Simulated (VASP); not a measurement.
# InS monolayer and its bilayer, part 4 of 5

Aim: relax InS monolayer, place its levels against the vacuum, then find how two sheets stack and bind.

VASP 6.6.1, plane waves and PAW; the level of theory is named at each step.

So far. Step 9 (A rigid stacking): Energy at zero smearing: -32.73045 eV.

## 10. A rigid stacking

Level of this step: PBE with D3(BJ); plane waves and PAW (In, S) (VASP).

The input, INCAR:

```
SYSTEM = InS
PREC = Normal
ENCUT = 350
EDIFF = 1E-05
NELM = 120
ISMEAR = 0
SIGMA = 0.03
LREAL = .FALSE.
ALGO = Fast
GGA = PE
IVDW = 12
NBANDS = 26
LORBIT = 11
LWAVE = .FALSE.
LCHARG = .FALSE.
KPAR = 4
IDIPOL = 3
LDIPOL = .TRUE.
DIPOL = 0.5 0.5 0.5
```

The input, POSCAR:

```
InS
1.0
    3.8931376929      0.0000000000      0.0000000000
   -1.9465688465      3.3715561425      0.0000000000
    0.0000000000      0.0000000000     30.5013856936
In S
4 4
Direct
    0.3333333300      0.6666666700      0.3181863400
    0.3333333300      0.6666666700      0.4096721600
    0.6666666700      0.3333333300      0.5903278400
    0.6666666700      0.3333333300      0.6818136600
    0.6666666700      0.3333333300      0.2786758600
    0.6666666700      0.3333333300      0.4491826400
    0.3333333300      0.6666666700      0.5508173600
    0.3333333300      0.6666666700      0.7213241400
```

The input, KPOINTS:

```
Automatic mesh
0
Gamma
9 9 1
0 0 0
```

Potentials, in the order of the species: In and S (PBE family, release 64).

Launch:

```bash
$ mpirun -np 4 vasp_std
```

The log of the run:

```text
[... set-up lines as in an earlier step ...]
 entering main loop
       N       E                     dE             d eps       ncg     rms          rms(c)
DAV:   1     0.208710020569E+03    0.20871E+03   -0.97265E+03   624   0.750E+02
DAV:   2    -0.114923388687E+01   -0.20986E+03   -0.20388E+03   892   0.161E+02
DAV:   3    -0.314534167563E+02   -0.30304E+02   -0.29996E+02   804   0.673E+01
DAV:   4    -0.325257981245E+02   -0.10724E+01   -0.10692E+01   816   0.153E+01
[...]
RMM:  12    -0.308270118858E+02    0.32771E-03   -0.10383E-03   762   0.133E-01    0.548E-02
RMM:  13    -0.308270942535E+02   -0.82368E-04   -0.41751E-04   872   0.750E-02    0.528E-02
RMM:  14    -0.308270950955E+02   -0.84203E-06   -0.50650E-05   678   0.334E-02
   1 F= -.32730290E+02 E0= -.32730290E+02  d E =-.376108E-11
```

Elapsed: 11 s, on 4 MPI ranks of Intel Xeon 6975P-C (Granite Rapids), shared host; peak memory 0.94 GiB; 43 s of CPU time.

From OUTCAR (step 10):

```text
 Edisp (eV)   -1.90319

  Total      -0.18609    -0.18609    -0.32370     0.00000     0.00000    -0.00000
  in kB      -0.74471    -0.74471    -1.29538     0.00000     0.00000    -0.00000
  external pressure =       -0.93 kB  Pullay stress =        0.00 kB

 POSITION                                       TOTAL-FORCE (eV/Angst)
 -----------------------------------------------------------------------------------
     -0.00000      2.24770      9.70512         0.000000     -0.000000      0.004212
     -0.00000      2.24770     12.49557        -0.000000      0.000000      0.051352
      1.94657      1.12385     18.00582        -0.000000      0.000000     -0.051352
      1.94657      1.12385     20.79626        -0.000000      0.000000     -0.004212
      1.94657      1.12385      8.50000         0.000000     -0.000000     -0.008214
      1.94657      1.12385     13.70069         0.000000      0.000000      0.012430
     -0.00000      2.24770     16.80069         0.000000      0.000000     -0.012430
     -0.00000      2.24770     22.00139        -0.000000      0.000000      0.008214
 -----------------------------------------------------------------------------------
    total drift:                                0.000000     -0.000000     -0.000000

  FREE ENERGIE OF THE ION-ELECTRON SYSTEM (eV)
  ---------------------------------------------------
  free  energy   TOTEN  =       -32.7302898927 eV

  energy  without entropy=      -32.7302898927  energy(sigma->0) =      -32.73028989

[... 2 parts as in an earlier step ...]

[... 1 further part left out ...]
[key lines of the parts left out:]
E-fermi :  -1.2843
```

Energy at zero smearing: -32.73029 eV.

## 11. A rigid stacking

INCAR is that of step 10.

The input, POSCAR:

```
InS
1.0
    3.8931376929      0.0000000000      0.0000000000
   -1.9465688465      3.3715561425      0.0000000000
    0.0000000000      0.0000000000     30.5013856936
In S
4 4
Direct
    0.3333333300      0.6666666700      0.3181863400
    0.3333333300      0.6666666700      0.4096721600
    0.0000000000      1.0000000000      0.5903278400
    0.0000000000      1.0000000000      0.6818136600
    0.6666666700      0.3333333300      0.2786758600
    0.6666666700      0.3333333300      0.4491826400
    0.6666666700      0.3333333300      0.5508173600
    0.6666666700      0.3333333300      0.7213241400
```

KPOINTS is that of step 10.

Launch:

```bash
$ mpirun -np 4 vasp_std
```

The log of the run:

```text
[... set-up lines as in an earlier step ...]
 entering main loop
       N       E                     dE             d eps       ncg     rms          rms(c)
DAV:   1     0.208495240493E+03    0.20850E+03   -0.97327E+03   624   0.750E+02
DAV:   2    -0.157076016924E+01   -0.21007E+03   -0.20444E+03   896   0.161E+02
DAV:   3    -0.313801891441E+02   -0.29809E+02   -0.29539E+02   814   0.671E+01
DAV:   4    -0.323673971083E+02   -0.98721E+00   -0.98516E+00   810   0.148E+01
[...]
RMM:  13    -0.306719517831E+02   -0.68071E-04   -0.31809E-04   848   0.674E-02    0.429E-02
RMM:  14    -0.306719620985E+02   -0.10315E-04   -0.36292E-05   631   0.294E-02    0.150E-02
RMM:  15    -0.306719696247E+02   -0.75262E-05   -0.36900E-05   634   0.232E-02
   1 F= -.32570991E+02 E0= -.32570991E+02  d E =-.865441E-11
```

Wall time 12 s (4 MPI ranks); peak memory 0.95 GiB; 47 s of CPU time.

Parts of OUTCAR (step 11):

```text
 Edisp (eV)   -1.89902

  Total      -0.15262    -0.15262     1.58523     0.00000     0.00000     0.00000
  in kB      -0.61074    -0.61074     6.34386     0.00000     0.00000     0.00000
  external pressure =        1.71 kB  Pullay stress =        0.00 kB

 POSITION                                       TOTAL-FORCE (eV/Angst)
 -----------------------------------------------------------------------------------
     -0.00000      2.24770      9.70512        -0.000000      0.000000     -0.004312
     -0.00000      2.24770     12.49557         0.000000     -0.000000     -0.090965
      0.00000      0.00000     18.00582        -0.000000     -0.000000      0.090965
      0.00000      0.00000     20.79626         0.000000     -0.000000      0.004312
      1.94657      1.12385      8.50000        -0.000000     -0.000000     -0.006931
      1.94657      1.12385     13.70069        -0.000000     -0.000000     -0.304828
      1.94657      1.12385     16.80069         0.000000      0.000000      0.304828
      1.94657      1.12385     22.00139         0.000000     -0.000000      0.006931
 -----------------------------------------------------------------------------------
    total drift:                               -0.000045      0.000026      0.000000

  FREE ENERGIE OF THE ION-ELECTRON SYSTEM (eV)
  ---------------------------------------------------
  free  energy   TOTEN  =       -32.5709907548 eV

  energy  without entropy=      -32.5709907548  energy(sigma->0) =      -32.57099075

[... 2 parts as in an earlier step ...]

[... 1 further part left out ...]
[key lines of the parts left out:]
E-fermi :  -1.0699
```

Energy at zero smearing: -32.57099 eV.

## 12. A rigid stacking

INCAR is that of step 11.

The input, POSCAR:

```
InS
1.0
    3.8931376929      0.0000000000      0.0000000000
   -1.9465688465      3.3715561425      0.0000000000
    0.0000000000      0.0000000000     30.5013856936
In S
4 4
Direct
    0.3333333300      0.6666666700      0.3181863400
    0.3333333300      0.6666666700      0.4096721600
    0.3333333300      0.6666666700      0.5903278400
    0.3333333300      0.6666666700      0.6818136600
    0.6666666700      0.3333333300      0.2786758600
    0.6666666700      0.3333333300      0.4491826400
    1.0000000000      0.0000000000      0.5508173600
    1.0000000000      0.0000000000      0.7213241400
```

KPOINTS is that of step 11.

Launch:

```bash
$ mpirun -np 4 vasp_std
```

The log of the run:

```text
[... set-up lines as in an earlier step ...]
 entering main loop
       N       E                     dE             d eps       ncg     rms          rms(c)
DAV:   1     0.210026978239E+03    0.21003E+03   -0.97128E+03   624   0.750E+02
DAV:   2    -0.958093450824E+00   -0.21099E+03   -0.20481E+03   882   0.162E+02
DAV:   3    -0.314751641251E+02   -0.30517E+02   -0.30227E+02   804   0.679E+01
DAV:   4    -0.325199765437E+02   -0.10448E+01   -0.10423E+01   778   0.153E+01
[...]
RMM:  12    -0.308232598822E+02    0.29227E-03   -0.84625E-04   765   0.124E-01    0.573E-02
RMM:  13    -0.308233424632E+02   -0.82581E-04   -0.38073E-04   849   0.737E-02    0.521E-02
RMM:  14    -0.308233431985E+02   -0.73538E-06   -0.52068E-05   690   0.343E-02
   1 F= -.32727923E+02 E0= -.32727923E+02  d E =-.879463E-12
```

Elapsed: 12 s, on 4 MPI ranks; peak memory 0.94 GiB; 46 s of CPU time.

OUTCAR, selected parts (step 12):

```text
 Edisp (eV)   -1.90458

  Total      -0.17489    -0.17489    -0.33155     0.00000     0.00000    -0.00000
  in kB      -0.69988    -0.69988    -1.32682     0.00000     0.00000    -0.00000
  external pressure =       -0.91 kB  Pullay stress =        0.00 kB

 POSITION                                       TOTAL-FORCE (eV/Angst)
 -----------------------------------------------------------------------------------
     -0.00000      2.24770      9.70512         0.000000      0.000000      0.004199
     -0.00000      2.24770     12.49557        -0.000000      0.000000      0.043331
     -0.00000      2.24770     18.00582         0.000000     -0.000000     -0.043331
     -0.00000      2.24770     20.79626         0.000000     -0.000000     -0.004199
      1.94657      1.12385      8.50000         0.000000      0.000000     -0.008179
      1.94657      1.12385     13.70069        -0.000000     -0.000000      0.031565
      0.00000      0.00000     16.80069         0.000000     -0.000000     -0.031565
      0.00000      0.00000     22.00139         0.000000     -0.000000      0.008179
 -----------------------------------------------------------------------------------
    total drift:                               -0.000023      0.000013      0.000000

  FREE ENERGIE OF THE ION-ELECTRON SYSTEM (eV)
  ---------------------------------------------------
  free  energy   TOTEN  =       -32.7279226893 eV

  energy  without entropy=      -32.7279226893  energy(sigma->0) =      -32.72792269

[... 2 parts as in an earlier step ...]

[... 1 further part left out ...]
[key lines of the parts left out:]
E-fermi :  -1.2691
```

Energy at zero smearing: -32.72792 eV.

## 13. Relaxing the bilayer

The lowest stacking relaxes at the monolayer's lattice.

INCAR, as its differences from that of step 12:

```diff
@@ -3,3 +3,3 @@
 ENCUT = 350
-EDIFF = 1E-05
+EDIFF = 1E-06
 NELM = 120
@@ -16,2 +16,8 @@
 KPAR = 4
+IBRION = 2
+NSW = 50
+ISIF = 2
+EDIFFG = -0.015
+POTIM = 0.4
+MAXMIX = 40
 IDIPOL = 3
```

The input, POSCAR:

```
InS
1.0
    3.8931376929      0.0000000000      0.0000000000
   -1.9465688465      3.3715561425      0.0000000000
    0.0000000000      0.0000000000     30.5013856936
In S
4 4
Direct
    0.3333333300      0.6666666700      0.3181863400
    0.3333333300      0.6666666700      0.4096721600
    0.6666666700      0.3333333300      0.5903278400
    0.6666666700      0.3333333300      0.6818136600
    0.6666666700      0.3333333300      0.2786758600
    0.6666666700      0.3333333300      0.4491826400
    0.0000000000      1.0000000000      0.5508173600
    0.0000000000      1.0000000000      0.7213241400
```

KPOINTS is that of step 12.

Launch:

```bash
$ mpirun -np 4 vasp_std
```

The log of the run:

```text
[... set-up lines as in an earlier step ...]
 entering main loop
       N       E                     dE             d eps       ncg     rms          rms(c)
[... 5 cycles as in an earlier step ...]
RMM:   6    -0.309324352986E+02    0.16270E+01   -0.28483E+00   624   0.552E+00    0.820E+00
RMM:   7    -0.309071727025E+02    0.25263E-01   -0.19817E+00   624   0.434E+00    0.277E+00
RMM:   8    -0.308347587325E+02    0.72414E-01   -0.43211E-01   624   0.250E+00    0.396E-01
RMM:   9    -0.308253356932E+02    0.94230E-02   -0.31014E-02   639   0.916E-01    0.258E-01
RMM:  10    -0.308262206091E+02   -0.88492E-03   -0.85549E-03   713   0.362E-01    0.190E-01
RMM:  11    -0.308267269830E+02   -0.50637E-03   -0.20178E-03   627   0.198E-01    0.129E-01
RMM:  12    -0.308264361264E+02    0.29086E-03   -0.86372E-04   624   0.125E-01    0.604E-02
RMM:  13    -0.308265183473E+02   -0.82221E-04   -0.38044E-04   699   0.736E-02    0.535E-02
RMM:  14    -0.308265157859E+02    0.25614E-05   -0.58524E-05   629   0.351E-02    0.140E-02
RMM:  15    -0.308265268827E+02   -0.11097E-04   -0.56783E-05   627   0.282E-02    0.863E-03
RMM:  16    -0.308265610494E+02   -0.34167E-04   -0.97903E-06   624   0.143E-02    0.633E-03
RMM:  17    -0.308265741337E+02   -0.13084E-04   -0.20804E-06   437   0.658E-03    0.554E-03
RMM:  18    -0.308265862500E+02   -0.12116E-04   -0.20461E-06   439   0.521E-03    0.573E-03
RMM:  19    -0.308265913277E+02   -0.50777E-05   -0.61487E-07   415   0.305E-03    0.319E-03
RMM:  20    -0.308265942871E+02   -0.29594E-05   -0.18704E-07   386   0.197E-03    0.115E-03
RMM:  21    -0.308265949041E+02   -0.61696E-06   -0.30410E-08   249   0.119E-03
   1 F= -.32730532E+02 E0= -.32730532E+02  d E =-.327305E+02
 curvature:   0.00 expect dE= 0.000E+00 dE for cont linesearch  0.000E+00
 trial: gam= 0.00000 g(F)=  0.242E-03 g(S)=  0.000E+00 ort = 0.000E+00 (trialstep = 0.100E+01)
 search vector abs. value=  0.242E-03
 bond charge predicted
       N       E                     dE             d eps       ncg     rms          rms(c)
DAV:   1    -0.308267906306E+02   -0.19634E-03   -0.29403E-03   812   0.224E-01    0.286E-02
RMM:   2    -0.308267909340E+02   -0.30338E-06   -0.17347E-04   624   0.662E-02    0.280E-02
RMM:   3    -0.308268076727E+02   -0.16739E-04   -0.27291E-05   631   0.298E-02    0.138E-02
RMM:   4    -0.308268044969E+02    0.31758E-05   -0.27487E-05   624   0.207E-02    0.126E-02
RMM:   5    -0.308268036100E+02    0.88691E-06   -0.33776E-06   492   0.947E-03
   2 F= -.32730752E+02 E0= -.32730752E+02  d E =-.219222E-03
[... from here on, the cycles between the ionic steps are left out ...]
   3 F= -.32731123E+02 E0= -.32731123E+02  d E =-.590197E-03
   4 F= -.32731154E+02 E0= -.32731154E+02  d E =-.621555E-03
   5 F= -.32731321E+02 E0= -.32731321E+02  d E =-.166725E-03
   6 F= -.32731693E+02 E0= -.32731693E+02  d E =-.538811E-03
   7 F= -.32731871E+02 E0= -.32731871E+02  d E =-.716655E-03
   8 F= -.32731901E+02 E0= -.32731901E+02  d E =-.746718E-03
   9 F= -.32732144E+02 E0= -.32732144E+02  d E =-.243073E-03
  10 F= -.32732483E+02 E0= -.32732483E+02  d E =-.582386E-03
  11 F= -.32732729E+02 E0= -.32732729E+02  d E =-.245683E-03
  12 F= -.32733533E+02 E0= -.32733533E+02  d E =-.105009E-02
  13 F= -.32734685E+02 E0= -.32734685E+02  d E =-.220197E-02
  14 F= -.32736627E+02 E0= -.32736627E+02  d E =-.414367E-02
  15 F= -.32738442E+02 E0= -.32738442E+02  d E =-.595897E-02
  16 F= -.32738947E+02 E0= -.32738947E+02  d E =-.504711E-03
  17 F= -.32739069E+02 E0= -.32739069E+02  d E =-.626998E-03
  18 F= -.32739202E+02 E0= -.32739202E+02  d E =-.759438E-03
  19 F= -.32739213E+02 E0= -.32739213E+02  d E =-.770524E-03
 curvature: -16.75 expect dE=-0.102E-02 dE for cont linesearch -0.123E-06
 trial: gam=-0.00667 g(F)=  0.609E-04 g(S)=  0.000E+00 ort = 0.100E-04 (trialstep = 0.107E+01)
 search vector abs. value=  0.614E-04
 bond charge predicted
       N       E                     dE             d eps       ncg     rms          rms(c)
DAV:   1    -0.307974183738E+02   -0.15227E-03   -0.62033E-04   718   0.104E-01    0.227E-02
RMM:   2    -0.307974852601E+02   -0.66886E-04   -0.30061E-04   624   0.649E-02    0.132E-01
RMM:   3    -0.307974148928E+02    0.70367E-04   -0.16417E-04   624   0.457E-02    0.668E-02
RMM:   4    -0.307974156805E+02   -0.78772E-06   -0.74042E-05   624   0.300E-02    0.498E-02
RMM:   5    -0.307974164964E+02   -0.81588E-06   -0.63332E-06   556   0.149E-02
  20 F= -.32739257E+02 E0= -.32739257E+02  d E =-.439281E-04
 trial-energy change:   -0.000044  1 .order   -0.000047   -0.000065   -0.000028
 step:   1.8958(harm=  1.8958)  dis= 0.00184  next Energy=   -32.739270 (dE=-0.577E-04)
 reached required accuracy - stopping structural energy minimisation
```

Wall time 2.2 min (4 MPI ranks); peak memory 1.1 GiB; 8.9 min of CPU time.

Parts of OUTCAR (step 13):

```text
   NELECT =      36.0000    total number of electrons

 Edisp (eV)   -1.94195

 dipolmoment           0.000000      0.000000      0.001303 electrons x Angstroem

 E-fermi :  -1.1717

 k-point     1 :       0.0000    0.0000    0.0000
  band No.  band energies     occupation
    ...
     14      -2.3176      2.00000
     15      -2.2821      2.00000
     16      -2.2821      2.00000
     17      -2.0665      2.00000
     18      -1.3820      2.00000
     19       0.0252      0.00000
     20       0.5924      0.00000
     21       1.6253      0.00000
     22       1.6591      0.00000
     23       3.9084      0.00000
    ...

 Edisp (eV)   -1.94184

  Total       0.06136     0.06136     0.05462    -0.00000     0.00000    -0.00000
  in kB       0.24554     0.24554     0.21858    -0.00000     0.00000    -0.00000
  external pressure =        0.24 kB  Pullay stress =        0.00 kB

 POSITION                                       TOTAL-FORCE (eV/Angst)
 -----------------------------------------------------------------------------------
     -0.00000      2.24770      9.82324         0.000000      0.000000     -0.007554
     -0.00000      2.24770     12.61250         0.000000     -0.000000      0.003851
      1.94657      1.12385     17.88900        -0.000000     -0.000000     -0.004198
      1.94657      1.12385     20.67830         0.000000     -0.000000      0.007611
      1.94657      1.12385      8.61731         0.000000      0.000000     -0.003599
      1.94657      1.12385     13.81139         0.000000     -0.000000      0.012316
     -0.00000      0.00000     16.68963        -0.000000     -0.000000     -0.012154
     -0.00000      0.00000     21.88417        -0.000000     -0.000000      0.003727
 -----------------------------------------------------------------------------------
    total drift:                               -0.000015      0.000008      0.000122

  FREE ENERGIE OF THE ION-ELECTRON SYSTEM (eV)
  ---------------------------------------------------
  free  energy   TOTEN  =       -32.7392565286 eV

  energy  without entropy=      -32.7392565286  energy(sigma->0) =      -32.73925653

 vacuum level on the upper side and lower side of the slab         4.789         4.771

[... 7 parts as in an earlier step ...]

[... 11 further parts left out ...]
```

The run keeps the 6 symmetry operations of its start, so it cannot find a distortion of lower symmetry.

Step by step:

| step | energy less that of the first step (eV) | largest force (eV/Å) |
| --- | --- | --- |
| 1 | 0.0000 | 0.0496 |
| 2 | -0.0002 | 0.0337 |
| 3 | -0.0006 | 0.0522 |
| 4 | -0.0006 | 0.0573 |
| 5 | -0.0008 | 0.0502 |
| 6 | -0.0012 | 0.0328 |
| 7 | -0.0013 | 0.0621 |
| 8 | -0.0014 | 0.0542 |
| 9 | -0.0016 | 0.0408 |
| 10 | -0.0020 | 0.0666 |
| 11 | -0.0022 | 0.0647 |
| 12 | -0.0030 | 0.0580 |
| 13 | -0.0042 | 0.0454 |
| 14 | -0.0061 | 0.0230 |
| 15 | -0.0079 | 0.0668 |
| 16 | -0.0084 | 0.0423 |
| 17 | -0.0085 | 0.0355 |
| 18 | -0.0087 | 0.0234 |
| 19 | -0.0087 | 0.0238 |
| 20 | -0.0087 | 0.0123 |

The atoms that moved most (Å):

| atom | dx | dy | dz | length |
| --- | --- | --- | --- | --- |
| In1 | 0.000 | 0.000 | 0.118 | 0.118 |
| In4 | 0.000 | 0.000 | -0.118 | 0.118 |
| S5 | 0.000 | 0.000 | 0.117 | 0.117 |
| S8 | 0.000 | 0.000 | -0.117 | 0.117 |
| In2 | 0.000 | 0.000 | 0.117 | 0.117 |
| In3 | 0.000 | 0.000 | -0.117 | 0.117 |
| S7 | 0.000 | 0.000 | -0.111 | 0.111 |
| S6 | 0.000 | 0.000 | 0.111 | 0.111 |

Final coordinates:

```xyz
8
Lattice="3.8931 0.0000 0.0000 -1.9466 3.3716 0.0000 0.0000 0.0000 30.5014" Properties=species:S:1:pos:R:3
In    0.0000    2.2477    9.8232
In    0.0000    2.2477   12.6125
In    1.9466    1.1239   17.8890
In    1.9466    1.1239   20.6783
S     1.9466    1.1239    8.6173
S     1.9466    1.1239   13.8114
S    -1.9466    3.3716   16.6896
S    -1.9466    3.3716   21.8842
```

Numbers from this step:

* electronic cycles: 173
* free energy (TOTEN): -32.74 eV
* Fermi energy: -1.172 eV
* dipole moment: 0, 0, 0.001303 e·Å
* gap on the k-mesh: 1.372 eV
* least direct gap on the k-mesh: 1.407 eV

The run ended after 20 ionic steps, 0.009 eV below its first step, once the forces on the free atoms met EDIFFG = -0.015.

(Part 4 of 5 ends here.)

[Lines on the potential files, build, host, timing and source positions are cut from VASP's logs without a mark.]

[Logs are printed without paths, hosts, clocks, repeated set-up lines and the standing remarks that a program may print on its own settings, such as how far it seeks lower states.]

[Hosts, paths, dates, database ids (printed as entryN), source tags and the programs' standing remarks are cut or masked in the printed files.]

[Runs that stopped without an error message from VASP are left out.]

[In band tables of VASP the shares of atoms and orbitals are scaled to a sum of 1 inside the atoms' spheres.]
